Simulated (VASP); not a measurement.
Level of theory: PBE GGA, VASP's PBE PAW potentials (set 64) (plane waves; VASP).

VASP input:

### INCAR
```
ALGO  =  Fast
EDIFF  =  1E-6
ENCUT  =  400
GGA  =  PE
ISMEAR  =  0
ISPIN  =  2
ISYM  =  0
LASPH  =  .TRUE.
LCHARG  =  .FALSE.
LHYPERFINE  =  .TRUE.
LMAXMIX  =  4
LORBIT  =  11
LREAL  =  Auto
LWAVE  =  .FALSE.
MAGMOM  =  63*0.0476
NELM  =  100
NELMIN  =  4
NUPDOWN  =  3
PREC  =  Normal
SIGMA  =  0.05
SYSTEM  =  Cd31ITe31
```

### KPOINTS
```
Automatic mesh
0
Gamma
1 1 1
0 0 0
```

**POSCAR**
```
Cd31ITe31
26.4997750
  0.4999999948   0.0000000000   0.0000000000
  0.0000000000   0.4999999948   0.0000000000
  0.0000000000   0.0000000000   0.4999999948
Cd Te I
31 31 1
Cartesian
  0.2525702383   0.0022858174   0.0023489366
  0.3713708724   0.1212365460   0.0016145564
  0.3714598989   0.0016486121   0.1212152553
  0.0005121454   0.0005563497   0.0004548493
  0.1278523497   0.1277261273   0.0024271325
  0.2463744763   0.2470156611   0.0017693376
  0.3745803778   0.3749237841   0.0001780549
  0.1275764224   0.0020795448   0.1275372479
  0.3783221088   0.2531544404   0.1211036113
  0.2463597436   0.0017725456   0.2467813985
  0.3784200249   0.1212233262   0.2531386890
  0.3746224533   0.0002523364   0.3747869840
  0.4997186351   0.2492757716   0.0000228576
  0.1251464166   0.3750849248   0.0002642623
  0.0009027994   0.1248082397   0.1247503406
  0.1268930135   0.2466942440   0.1211976390
  0.2497215960   0.3758167812   0.1247579794
  0.4997596977   0.0002593054   0.2492883086
  0.1268454837   0.1211831473   0.2466587504
  0.2460859741   0.2530844033   0.2531063986
  0.3744751972   0.3761921190   0.2494837402
  0.1252576004   0.0003754719   0.3752336357
  0.2497821649   0.1248038932   0.3758273510
  0.3744837162   0.2495340898   0.3761925955
  0.0000786538   0.3750378381   0.1250507374
  0.0010278475   0.2495372717   0.2495465653
  0.1251550824   0.3748687419   0.2495538093
  0.0002494628   0.1251178886   0.3752587807
  0.1250801596   0.2493978335   0.3747908531
  0.2501716031   0.3751958695   0.3751519520
  0.0002848464   0.3751458760   0.3751177457
  0.3068058533   0.0671221266   0.0671522077
  0.4367470696   0.1857353336   0.0615084714
  0.4367613988   0.0616392242   0.1856501123
  0.0634929333   0.0624721239   0.0623924015
  0.1924048124   0.1821725313   0.0671703648
  0.3110046500   0.3120380409   0.0616962999
  0.4371631331   0.4376901974   0.0623883979
  0.1920743547   0.0669366591   0.1821355928
  0.4376282870   0.3125791739   0.1880981208
  0.3109511290   0.0618250735   0.3118462112
  0.4377369626   0.1881154598   0.3127214145
  0.4371234729   0.0624286465   0.4375954267
  0.0623916728   0.3118603770   0.0623139153
  0.1872575836   0.4381054058   0.0621679733
  0.0633013403   0.1871898449   0.1871252840
  0.1865681101   0.3119208241   0.1858927798
  0.3121285315   0.4382909152   0.1871677039
  0.0624380529   0.0623445985   0.3119312538
  0.1866074746   0.1857889273   0.3118439025
  0.3129746951   0.3126523170   0.3126324713
  0.4375198829   0.4375565850   0.3124269125
  0.1873956991   0.0622582699   0.4381809588
  0.3121042872   0.1872818842   0.4383158568
  0.4374972272   0.3125082767   0.4375138031
  0.0627450999   0.4376737271   0.1871524256
  0.0625628254   0.3124409030   0.3124235874
  0.1874206003   0.4376063469   0.3121263867
  0.0629510458   0.1870560988   0.4377986880
  0.1873625491   0.3120682916   0.4374823102
  0.3123125069   0.4378249776   0.4376911601
  0.0625351067   0.4375478280   0.4375234447
  0.3135104375   0.1884400656   0.1884481617
```

POTCAR, in this order: Cd Te I (PBE.64 set). Program: vasp_gam. Read from the step before: WAVECAR.

Output of the run:

OSZICAR:
```
       N       E                     dE             d eps       ncg     rms          rms(c)
DAV:   1    -0.147556194810E+03   -0.14756E+03   -0.22634E-05  1528   0.166E-02    0.886E-03
RMM:   2    -0.147556193470E+03    0.13406E-05   -0.93849E-06  1230   0.589E-03    0.450E-03
RMM:   3    -0.147556193060E+03    0.40965E-06   -0.21384E-06  1073   0.207E-03    0.363E-03
RMM:   4    -0.147556192990E+03    0.69784E-07   -0.61403E-07   810   0.975E-04
   1 F= -.14755619E+03 E0= -.14754269E+03  d E =-.270036E-01  mag=     3.0000
```

**OUTCAR**
```
------------------------ aborting loop because EDIFF is reached ----------------------------------------
  FORCE on cell =-STRESS in cart. coord.  units (eV):
  Direction    XX          YY          ZZ          XY          YZ          ZX
  --------------------------------------------------------------------------------------
  Total       -2.4909549     -2.4886277     -2.5067901      1.0114202      1.0629257      0.9889674
  in kB       -1.7156942     -1.7140913     -1.7266011      0.6966356      0.7321110      0.6811707
  external PRESSURE =      -1.7187955 kB  Pullay stress =       0.0000000 kB
  volume of cell :     2326.14
      direct lattice vectors                 reciprocal lattice vectors
    13.249887363  0.000000000  0.000000000     0.075472340  0.000000000  0.000000000
     0.000000000 13.249887363  0.000000000     0.000000000  0.075472340  0.000000000
     0.000000000  0.000000000 13.249887363     0.000000000  0.000000000  0.075472340
 POSITION                                       TOTAL-FORCE (eV/Angst)
 -----------------------------------------------------------------------------------
      6.69305      0.06057      0.06225         0.008645      0.004608      0.002835
      9.84124      3.21274      0.04279         0.002613     -0.003592     -0.011653
      9.84360      0.04369      3.21218        -0.003145     -0.012547     -0.004690
      0.01357      0.01474      0.01205        -0.004275      0.007522     -0.000386
      3.38806      3.38471      0.06432         0.004846     -0.005046      0.000297
      6.52887      6.54586      0.04689        -0.001226     -0.005949      0.003675
      9.92630      9.93540      0.00472         0.005047      0.006282     -0.006452
      3.38075      0.05511      3.37971         0.003497      0.002452      0.010070
     10.02545      6.70854      3.20922         0.007443      0.011416      0.007040
      6.52848      0.04697      6.53965         0.003717     -0.006680     -0.002516
     10.02805      3.21239      6.70812         0.004464      0.004031      0.015331
      9.92741      0.00669      9.93177        -0.001616      0.000511     -0.001776
     13.24243      6.60575      0.00061        -0.006498     -0.008669     -0.004485
      3.31635      9.93967      0.00700         0.008256     -0.002615      0.018859
      0.02392      3.30739      3.30586        -0.005550      0.004470     -0.000366
      3.36264      6.53734      3.21171        -0.004932     -0.006858      0.004337
      6.61757      9.95906      3.30606        -0.002077     -0.004214      0.000051
     13.24352      0.00687      6.60608        -0.011082     -0.010023     -0.011175
      3.36138      3.21133      6.53640        -0.007473      0.008622     -0.007319
      6.52122      6.70668      6.70726        -0.009819      0.003594      0.001996
      9.92351      9.96901      6.61126         0.007308     -0.005635      0.007197
      3.31930      0.00995      9.94361        -0.004477     -0.002400     -0.016621
      6.61917      3.30728      9.95934         0.004002      0.000612     -0.009077
      9.92373      6.61260      9.96902         0.004193      0.005073     -0.008065
      0.00208      9.93842      3.31382         0.014838      0.011869     -0.001722
      0.02724      6.61268      6.61293         0.010310     -0.001147     -0.000359
      3.31658      9.93394      6.61312        -0.009086      0.007007     -0.002551
      0.00661      3.31560      9.94427         0.009238     -0.011352     -0.007318
      3.31460      6.60899      9.93187         0.001946     -0.001285      0.000512
      6.62949      9.94261      9.94144        -0.001182      0.009501      0.012764
      0.00755      9.94128      9.94054        -0.002233      0.000508     -0.004563
      8.13029      1.77872      1.77952        -0.004349      0.006787      0.005093
     11.57370      4.92194      1.62996        -0.001283     -0.000843      0.002731
     11.57408      1.63343      4.91969         0.000110     -0.001167      0.007063
      1.68255      1.65550      1.65338        -0.006939     -0.002331      0.001621
      5.09868      4.82753      1.78000         0.004281     -0.007336      0.003168
      8.24155      8.26894      1.63494         0.001363      0.004929      0.003164
     11.58472     11.59869      1.65328         0.001821     -0.003899     -0.004616
      5.08993      1.77381      4.82655         0.008969      0.000153     -0.021207
     11.59705      8.28328      4.98456         0.009569      0.020637     -0.006219
      8.24013      1.63835      8.26385         0.006263     -0.007430      0.010183
     11.59993      4.98502      8.28705         0.009626     -0.006868      0.018327
     11.58367      1.65435     11.59618        -0.001486     -0.000450      0.001401
      1.65337      8.26423      1.65130        -0.000270     -0.007347     -0.003937
      4.96228     11.60969      1.64744         0.011171     -0.014326     -0.003531
      1.67747      4.96049      4.95878        -0.004598     -0.004674      0.002264
      4.94401      8.26583      4.92612        -0.006445      0.002242      0.000729
      8.27134     11.61461      4.95990        -0.010374     -0.000167     -0.005409
      1.65459      1.65212      8.26611         0.000599      0.002398     -0.006335
      4.94506      4.92336      8.26379        -0.012054      0.011934      0.006282
      8.29376      8.28522      8.28469        -0.004804      0.009772      0.009312
     11.59418     11.59515      8.27924        -0.007438     -0.007043     -0.010071
      4.96594      1.64983     11.61170         0.002399      0.000832     -0.008995
      8.27069      4.96293     11.61527        -0.009660     -0.004482      0.000719
     11.59358      8.28140     11.59402        -0.007980     -0.009238     -0.006374
      1.66273     11.59826      4.95950         0.003445      0.006851     -0.001585
      1.65790      8.27961      8.27915        -0.002228     -0.008592     -0.004325
      4.96660     11.59647      8.27128        -0.002053     -0.002905     -0.007204
      1.66819      4.95694     11.60157         0.004063      0.002209      0.014870
      4.96507      8.26974     11.59318        -0.001708     -0.003853     -0.001901
      8.27621     11.60226     11.59872        -0.004803      0.009223      0.012327
      1.65717     11.59492     11.59427        -0.008002     -0.003302     -0.004959
      8.30796      4.99362      4.99383         0.007104      0.018219      0.013544
 -----------------------------------------------------------------------------------
    total drift:                                0.032534      0.068489      0.105590
  FREE ENERGIE OF THE ION-ELECTRON SYSTEM (eV)
  ---------------------------------------------------
  free  energy   TOTEN  =      -147.5561929902 eV

  energy  without entropy=     -147.5291893703  energy(sigma->0) =     -147.54269118

 total charge

# of ion       s       p       d       tot
------------------------------------------
    1        0.463   0.280   9.527  10.270
    2        0.464   0.278   9.527  10.269
    3        0.464   0.278   9.527  10.270
    4        0.462   0.280   9.528  10.271
    5        0.463   0.280   9.527  10.270
    6        0.464   0.279   9.527  10.269
    7        0.462   0.281   9.528  10.271
    8        0.463   0.280   9.527  10.270
    9        0.463   0.266   9.533  10.262
   10        0.464   0.278   9.527  10.269
   11        0.463   0.266   9.533  10.262
   12        0.462   0.281   9.528  10.271
   13        0.462   0.281   9.528  10.271
   14        0.462   0.281   9.528  10.271
   15        0.463   0.281   9.528  10.272
   16        0.464   0.278   9.527  10.269
   17        0.463   0.281   9.528  10.272
   18        0.462   0.281   9.528  10.271
   19        0.464   0.278   9.527  10.269
   20        0.463   0.265   9.533  10.261
   21        0.463   0.280   9.528  10.271
...
```
(Selected blocks of OUTCAR.)

The supercell is sampled at Γ alone, which is coarse: total energies, pressure and levels can be off, energies of defects by several tenths of an eV.

The cell is a supercell with a defect, built from CdTe (zinc blende): I_Te-vac_Cd, neutral. NUPDOWN holds its moment at 3 μB, which is an excited high-spin state and not the ground state: the highest filled spin-up level (2.34 eV) lies above the lowest empty spin-down level (1.77 eV).
